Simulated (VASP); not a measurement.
Calculation: PBEsol GGA, VASP's PBE PAW potentials (set 64) (plane waves; VASP).

Input for VASP

**POSCAR**
```
GaN
1
    4.3607501462     0.0000000000     0.0000000000
    0.0000000000     3.0845470616     0.0000000000
    0.0000000000     0.0000000000     3.2372539003
Ga N
2 2
Direct
  0.0042782457   0.0000000000   0.0000000000
  0.5042782457   0.5000000000   0.5000000000
  0.2457217543   0.0000000000   0.5000000000
  0.7457217543   0.5000000000   0.0000000000
```

### KPOINTS
```
Automatic
0
gamma
 5 7 7
0 0 0
```

**INCAR**
```
! general
SYSTEM               =  GaN
PREC                 =  Accurate
ENCUT                =  620
LREAL                =  .FALSE.
LASPH                =  .TRUE.

! electronic loop
EDIFF                =  1E-6
NELM                 =  100
ALGO                 =  Normal
LMAXMIX              =  4

! smearing
ISMEAR               =  0
SIGMA                =  0.05

! functional
GGA                  =  PS

! ions
IBRION               =  2
NSW                  =  30
ISIF                 =  3
EDIFFG               =  -0.01

! output
LWAVE                =  .FALSE.
LCHARG               =  .FALSE.

! other
LATTICE_CONSTRAINTS  =  .FALSE. .FALSE. .TRUE.
```

POTCAR, in this order: Ga_d N (PBE.64 set). Program: vasp_std.

What VASP printed:

File OUTCAR:
```
 ion  position               nearest neighbor table
   1  0.004  0.000  0.000-   4 1.91   4 1.91   3 1.93   3 1.93
   2  0.504  0.500  0.500-   3 1.91   3 1.91   4 1.93   4 1.93
   3  0.246  0.000  0.500-   2 1.91   2 1.91   1 1.93   1 1.93
   4  0.746  0.500  0.000-   1 1.91   1 1.91   2 1.93   2 1.93
  LATTYP: Found a simple orthorhombic cell.
 ALAT       =     3.0845470616
 B/A-ratio  =     1.0495070542
 C/A-ratio  =     1.4137408375
 Subroutine PRICEL returns following result:
  LATTYP: Found a body centered orthorhombic cell.
 ALAT       =     3.0845470616
 B/A-ratio  =     1.0495070542
 C/A-ratio  =     1.4137408375
 Subroutine GETGRP returns: Found  4 space group operations
The static configuration has the point symmetry C_2v.
The dynamic configuration has the point symmetry C_2v.
 Subroutine INISYM returns: Found  4 space group operations
 Subroutine IBZKPT returns following result:
 Found     48 irreducible k-points:

 Following reciprocal coordinates:
            Coordinates               Weight
  0.000000  0.000000  0.000000      1.000000
  0.200000  0.000000  0.000000      2.000000
  0.400000  0.000000  0.000000      2.000000
  0.000000  0.142857  0.000000      2.000000
  0.200000  0.142857  0.000000      4.000000
  0.400000  0.142857  0.000000      4.000000
  0.000000  0.285714  0.000000      2.000000
  0.200000  0.285714  0.000000      4.000000
  0.400000  0.285714  0.000000      4.000000
  0.000000  0.428571  0.000000      2.000000
  0.200000  0.428571  0.000000      4.000000
  0.400000  0.428571  0.000000      4.000000
  0.000000  0.000000  0.142857      2.000000
  0.200000  0.000000  0.142857      4.000000
  0.400000  0.000000  0.142857      4.000000
  0.000000  0.142857  0.142857      4.000000
  0.200000  0.142857  0.142857      8.000000
  0.400000  0.142857  0.142857      8.000000
  0.000000  0.285714  0.142857      4.000000
  0.200000  0.285714  0.142857      8.000000
  0.400000  0.285714  0.142857      8.000000
  0.000000  0.428571  0.142857      4.000000
  0.200000  0.428571  0.142857      8.000000
  0.400000  0.428571  0.142857      8.000000
  0.000000  0.000000  0.285714      2.000000
  0.200000  0.000000  0.285714      4.000000
  0.400000  0.000000  0.285714      4.000000
  0.000000  0.142857  0.285714      4.000000
  0.200000  0.142857  0.285714      8.000000
  0.400000  0.142857  0.285714      8.000000
  0.000000  0.285714  0.285714      4.000000
  0.200000  0.285714  0.285714      8.000000
  0.400000  0.285714  0.285714      8.000000
  0.000000  0.428571  0.285714      4.000000
  0.200000  0.428571  0.285714      8.000000
  0.400000  0.428571  0.285714      8.000000
  0.000000  0.000000  0.428571      2.000000
  0.200000  0.000000  0.428571      4.000000
  0.400000  0.000000  0.428571      4.000000
  0.000000  0.142857  0.428571      4.000000
   k-points           NKPTS =     48   k-points in BZ     NKDIM =     48   number of bands    NBANDS=     22
   number of dos      NEDOS =    301   number of ions     NIONS =      4
   total plane-waves  NPLWV =  28224
   dimension x,y,z NGX =    36 NGY =   28 NGZ =   28
   dimension x,y,z NGXF=    72 NGYF=   56 NGZF=   56
   ions per type =               2   2
   PREC   = accura    normal or accurate (medium, high low for compatibility)
   ISTART =      0    job   : 0-new  1-cont  2-samecut
   ICHARG =      2    charge: 1-file 2-atom 10-const
   ISPIN  =      1    spin polarized calculation?
   LNONCOLLINEAR =      F non collinear calculations
   LSORBIT =      F    spin-orbit coupling
...
```

### OSZICAR
```
       N       E                     dE             d eps       ncg     rms          rms(c)
DAV:   1     0.278296628961E+03    0.27830E+03   -0.20798E+04  2338   0.335E+03
DAV:   2     0.630226128187E+01   -0.27199E+03   -0.26329E+03  2312   0.553E+02
DAV:   3    -0.285345167631E+02   -0.34837E+02   -0.34551E+02  2424   0.162E+02
DAV:   4    -0.299160430854E+02   -0.13815E+01   -0.13771E+01  2926   0.345E+01
DAV:   5    -0.299409197807E+02   -0.24877E-01   -0.24868E-01  2414   0.414E+00    0.104E+01
DAV:   6    -0.261088148212E+02    0.38321E+01   -0.13162E+01  3886   0.603E+01    0.307E+00
DAV:   7    -0.261904721708E+02   -0.81657E-01   -0.17298E+00  2184   0.116E+01    0.265E+00
DAV:   8    -0.261692233358E+02    0.21249E-01   -0.32423E-01  3726   0.937E+00    0.102E+00
DAV:   9    -0.261409042845E+02    0.28319E-01   -0.13374E-01  3680   0.666E+00    0.267E-01
DAV:  10    -0.261418353292E+02   -0.93104E-03   -0.75030E-03  2260   0.934E-01    0.101E-01
DAV:  11    -0.261418095614E+02    0.25768E-04   -0.63212E-04  3156   0.542E-01    0.153E-02
DAV:  12    -0.261418147916E+02   -0.52303E-05   -0.15105E-04  2572   0.960E-02    0.129E-02
DAV:  13    -0.261418132363E+02    0.15553E-05   -0.15892E-05  2986   0.787E-02    0.388E-03
DAV:  14    -0.261418133637E+02   -0.12734E-06   -0.23752E-06  1922   0.188E-02
   1 F= -.26141813E+02 E0= -.26141813E+02  d E =-.261418E+02
       N       E                     dE             d eps       ncg     rms          rms(c)
DAV:   1    -0.261419463254E+02   -0.13309E-03   -0.31914E-03  2990   0.958E-01    0.741E-02
DAV:   2    -0.261418586798E+02    0.87646E-04   -0.38051E-04  2964   0.405E-01    0.376E-02
DAV:   3    -0.261418232070E+02    0.35473E-04   -0.64229E-05  3872   0.171E-01    0.845E-03
DAV:   4    -0.261418214337E+02    0.17733E-05   -0.14668E-05  2270   0.420E-02    0.246E-03
DAV:   5    -0.261418214303E+02    0.33788E-08   -0.83429E-07  1254   0.110E-02
   2 F= -.26141821E+02 E0= -.26141821E+02  d E =-.806663E-05
```

File OUTCAR:
```
------------------------ aborting loop because EDIFF is reached ----------------------------------------
  FORCE on cell =-STRESS in cart. coord.  units (eV):
  Direction    XX          YY          ZZ          XY          YZ          ZX
  --------------------------------------------------------------------------------------
  Total        2.7410551      4.1383827     -0.0274621      0.0000000      0.0000000      0.0000000
  in kB      100.7984591    152.1832223     -1.0098813      0.0000000      0.0000000      0.0000000
  external PRESSURE =      83.9906000 kB  Pullay stress =       0.0000000 kB
  volume of cell :       43.57
      direct lattice vectors                 reciprocal lattice vectors
     4.360750146  0.000000000  0.000000000     0.229318344  0.000000000  0.000000000
     0.000000000  3.084547062  0.000000000     0.000000000  0.324196707  0.000000000
     0.000000000  0.000000000  3.239081292     0.000000000  0.000000000  0.308729516
  FREE ENERGIE OF THE ION-ELECTRON SYSTEM (eV)
  ---------------------------------------------------
  free  energy   TOTEN  =       -26.1418214303 eV

  energy  without entropy=      -26.1418214303  energy(sigma->0) =      -26.14182143

 reached required accuracy - stopping structural energy minimisation
```
(Selected blocks of OUTCAR.)

File CONTCAR:
```
GaN
   1.00000000000000
     4.3607501462000000    0.0000000000000000    0.0000000000000000
     0.0000000000000000    3.0845470615999999    0.0000000000000000
     0.0000000000000000    0.0000000000000000    3.2390812924137733
  Ga              N
     2     2
Direct
     0.0043322520691251    1.0000000000000000    0.0000000000000000
     0.5043322520691251    0.5000000000000000    0.5000000000000000
     0.2456677479308749    1.0000000000000000    0.5000000000000000
     0.7456677479308749    0.5000000000000000    1.0000000000000000
```

The compound is GaN in the zinc blende structure, a metastable form; wurtzite is the usual one. This cell is a film held at an in-plane strain of -3 % and -3 %. Symmetry was kept, so distortions that lower it aren't found.
